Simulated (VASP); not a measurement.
OSZICAR of a VASP run on ZrS$_{2}$ (1T layered):

### OSZICAR
```
       N       E                     dE             d eps       ncg     rms          rms(c)
DAV:   1     0.174774764968E+03    0.17477E+03   -0.11967E+04   896   0.137E+03
DAV:   2    -0.843124055499E+01   -0.18321E+03   -0.18090E+03  1176   0.309E+02
DAV:   3    -0.182702372397E+02   -0.98390E+01   -0.98248E+01  1584   0.669E+01
DAV:   4    -0.184415584661E+02   -0.17132E+00   -0.17127E+00  1264   0.835E+00
DAV:   5    -0.184469201832E+02   -0.53617E-02   -0.53616E-02  1456   0.112E+00    0.152E+01
DAV:   6    -0.163131824165E+02    0.21337E+01   -0.95887E+00  1096   0.166E+01    0.790E+00
DAV:   7    -0.162559971746E+02    0.57185E-01   -0.60260E-01  1328   0.481E+00    0.366E+00
DAV:   8    -0.162565104649E+02   -0.51329E-03   -0.96808E-02  1264   0.209E+00    0.699E-01
DAV:   9    -0.162577775989E+02   -0.12671E-02   -0.10886E-02  1248   0.761E-01    0.476E-01
DAV:  10    -0.162581923048E+02   -0.41471E-03   -0.19253E-03  1328   0.348E-01    0.181E-01
DAV:  11    -0.162581446503E+02    0.47655E-04   -0.23181E-04  1224   0.949E-02    0.511E-02
DAV:  12    -0.162581751617E+02   -0.30511E-04   -0.80884E-05  1144   0.586E-02    0.292E-02
DAV:  13    -0.162581743094E+02    0.85224E-06   -0.29697E-06  1296   0.985E-03    0.170E-02
DAV:  14    -0.162581750509E+02   -0.74147E-06   -0.22614E-06  1200   0.852E-03    0.257E-03
DAV:  15    -0.162581752522E+02   -0.20134E-06   -0.35833E-07  1080   0.369E-03    0.971E-04
DAV:  16    -0.162581752941E+02   -0.41851E-07   -0.53895E-08   792   0.117E-03
   1 F= -.16258175E+02 E0= -.16258175E+02  d E =-.162582E+02
       N       E                     dE             d eps       ncg     rms          rms(c)
DAV:   1    -0.162833463735E+02   -0.25171E-01   -0.22716E+00   896   0.808E+00    0.120E+00
DAV:   2    -0.162875809965E+02   -0.42346E-02   -0.98630E-02  1008   0.193E+00    0.477E-01
DAV:   3    -0.162870463532E+02    0.53464E-03   -0.23906E-03  1424   0.327E-01    0.304E-01
DAV:   4    -0.162868368569E+02    0.20950E-03   -0.24384E-03   968   0.288E-01    0.662E-02
DAV:   5    -0.162868168453E+02    0.20012E-04   -0.22016E-04  1056   0.957E-02    0.333E-02
DAV:   6    -0.162868048327E+02    0.12013E-04   -0.94483E-05  1040   0.540E-02    0.162E-02
DAV:   7    -0.162868063017E+02   -0.14691E-05   -0.86544E-06  1200   0.189E-02    0.422E-03
DAV:   8    -0.162868061315E+02    0.17021E-06   -0.11003E-06  1056   0.638E-03    0.262E-03
DAV:   9    -0.162868061514E+02   -0.19940E-07   -0.19436E-07   904   0.296E-03
   2 F= -.16286806E+02 E0= -.16286806E+02  d E =-.286309E-01
       N       E                     dE             d eps       ncg     rms          rms(c)
DAV:   1    -0.162946781437E+02   -0.78720E-02   -0.31026E+00   896   0.944E+00    0.144E+00
DAV:   2    -0.163002141625E+02   -0.55360E-02   -0.13313E-01  1000   0.226E+00    0.572E-01
DAV:   3    -0.162994493827E+02    0.76478E-03   -0.33288E-03  1424   0.384E-01    0.368E-01
DAV:   4    -0.162991574077E+02    0.29197E-03   -0.33404E-03   976   0.337E-01    0.763E-02
DAV:   5    -0.162991295353E+02    0.27872E-04   -0.30066E-04  1032   0.112E-01    0.391E-02
DAV:   6    -0.162991153749E+02    0.14160E-04   -0.12779E-04  1040   0.631E-02    0.195E-02
DAV:   7    -0.162991170580E+02   -0.16831E-05   -0.11943E-05  1160   0.224E-02    0.397E-03
DAV:   8    -0.162991169385E+02    0.11948E-06   -0.14201E-06  1088   0.733E-03    0.218E-03
DAV:   9    -0.162991169890E+02   -0.50499E-07   -0.28195E-07  1040   0.349E-03
   3 F= -.16299117E+02 E0= -.16299117E+02  d E =-.409417E-01
       N       E                     dE             d eps       ncg     rms          rms(c)
DAV:   1    -0.163271595959E+02   -0.28043E-01   -0.12831E+00   896   0.891E+00    0.955E-01
DAV:   2    -0.163083842013E+02    0.18775E-01   -0.81542E-02  1056   0.189E+00    0.467E-01
DAV:   3    -0.163055392069E+02    0.28450E-02   -0.67000E-03  1192   0.546E-01    0.201E-01
DAV:   4    -0.163047997129E+02    0.73949E-03   -0.20433E-03  1224   0.321E-01    0.621E-02
DAV:   5    -0.163047824108E+02    0.17302E-04   -0.23493E-04  1248   0.965E-02    0.290E-02
DAV:   6    -0.163047942239E+02   -0.11813E-04   -0.28178E-05  1176   0.344E-02    0.132E-02
DAV:   7    -0.163047987299E+02   -0.45060E-05   -0.90650E-06  1080   0.194E-02    0.518E-03
DAV:   8    -0.163047997937E+02   -0.10639E-05   -0.10864E-06  1152   0.736E-03    0.245E-03
DAV:   9    -0.163047999221E+02   -0.12835E-06   -0.42923E-07   984   0.353E-03    0.946E-04
DAV:  10    -0.163047999578E+02   -0.35710E-07   -0.60253E-08   608   0.154E-03
   4 F= -.16304800E+02 E0= -.16304800E+02  d E =-.568297E-02
       N       E                     dE             d eps       ncg     rms          rms(c)
DAV:   1    -0.163220909201E+02   -0.17291E-01   -0.89748E-01   896   0.745E+00    0.798E-01
DAV:   2    -0.163088025591E+02    0.13288E-01   -0.57925E-02  1056   0.159E+00    0.392E-01
DAV:   3    -0.163068210398E+02    0.19815E-02   -0.46598E-03  1208   0.456E-01    0.168E-01
DAV:   4    -0.163062936733E+02    0.52737E-03   -0.14408E-03  1208   0.271E-01    0.527E-02
DAV:   5    -0.163062813257E+02    0.12348E-04   -0.16518E-04  1240   0.814E-02    0.246E-02
DAV:   6    -0.163062902784E+02   -0.89527E-05   -0.20228E-05  1168   0.292E-02    0.111E-02
DAV:   7    -0.163062936655E+02   -0.33871E-05   -0.64952E-06  1056   0.163E-02    0.434E-03
DAV:   8    -0.163062944861E+02   -0.82059E-06   -0.84456E-07  1184   0.641E-03    0.207E-03
DAV:   9    -0.163062945821E+02   -0.96004E-07   -0.31181E-07   912   0.301E-03
   5 F= -.16306295E+02 E0= -.16306295E+02  d E =-.717759E-02
```

Question: Which electronic solver shows in the log?

Answer: It is blocked Davidson (ALGO = Normal, or the opening steps of other solvers). The INCAR had ALGO = Normal.

Question: Can the final energy be trusted as converged?

Answer: The run converged. It stopped with EDIFF = 1E-7, NELM = 100, NSW = 30 and EDIFFG = -0.01 after 5 ionic steps (vdW-DF-cx, plane waves, VASP's PBE PAW potentials (set 64)).

The compound is ZrS2 in the 1T layered structure. This cell is one point of a volume scan, at 1.06 of the reference volume. Symmetry was kept, so distortions that lower it aren't found.
